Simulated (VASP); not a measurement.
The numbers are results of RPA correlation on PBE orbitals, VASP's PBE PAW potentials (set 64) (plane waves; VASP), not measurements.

VASP ran on this input.

### KPOINTS
```
Automatic
0
gamma
  4 4 4
0 0 0
```

POSCAR:
```
LiH
1
    0.0000000000     2.0930110000     2.0930110000
    2.0930110000     0.0000000000     2.0930110000
    2.0930110000     2.0930110000     0.0000000000
Li H
1 1
Direct
  0.0000000000   0.0000000000   0.0000000000
  0.5000000000   0.5000000000   0.5000000000
```

### INCAR
```
LASPH = .TRUE.
ISMEAR = 0
SIGMA = 0.01
LWAVE = .FALSE.
GGA = PE
LREAL = .FALSE.
NBANDS = 483
PREC = Normal
ENCUTGW = 300
LCHARG = .FALSE.
SYSTEM = LiH
ALGO = ACFDT
ENCUT = 500   # plane-wave cut-off (eV)
NOMEGA = 12
```

POTCAR, in this order: Li_sv_GW H_GW (PBE.64 set). Program: vasp_std. Read from the step before: WAVECAR, WAVEDER.

The run wrote:

File OSZICAR:
```
energies w=
    0.000    0.694    0.000    2.243    0.000    4.324    0.000    7.475
    0.000   12.573    0.000   21.132    0.000   35.868    0.000   61.811
    0.000  108.671    0.000  196.802    0.000  378.942    0.000  894.766
NQ=   1    0.0000    0.0000    0.0000,
 performed        737000 updates of chi_q(r,r)
NQ=   2    0.2500    0.0000    0.0000,
 performed       1474000 updates of chi_q(r,r)
NQ=   3    0.5000    0.0000    0.0000,
 performed       2211000 updates of chi_q(r,r)
NQ=   4    0.2500    0.2500    0.0000,
 performed       2948000 updates of chi_q(r,r)
NQ=   5    0.5000    0.2500    0.0000,
 performed       3685000 updates of chi_q(r,r)
NQ=   6   -0.2500    0.2500    0.0000,
 performed       4422000 updates of chi_q(r,r)
NQ=   7    0.5000    0.5000    0.0000,
 performed       5159000 updates of chi_q(r,r)
NQ=   8   -0.2500    0.5000    0.2500,
 performed       5896000 updates of chi_q(r,r)
```

OUTCAR:
```


      cutoff energy     smooth cutoff   RPA   correlation   Hartree contr. to MP2
---------------------------------------------------------------------------------
            300.000           240.000       -3.3009622639       -4.3380625018
            285.714           228.571       -3.2593953687       -4.2916000152
            272.109           217.687       -3.2176660519       -4.2449606375
            259.151           207.321       -3.1753307330       -4.1976554975
            246.811           197.449       -3.1325074858       -4.1498291100
            235.058           188.046       -3.0900015697       -4.1023765930
            223.865           179.092       -3.0473297793       -4.0547632779
            213.204           170.564       -3.0047479701       -4.0072748701
  linear regression
  converged value                           -3.7329655152       -4.8204294618
```
(Selected blocks of OUTCAR.)

The mesh is coarse, so the correlation energy is not converged in k-points.

The compound is LiH in the rock salt structure. This cell is one point of a volume scan, at 1.08 of the reference volume. The k-mesh is coarse (spacing up to 0.65 per Å, 2π included), so the numbers may not be converged in it.
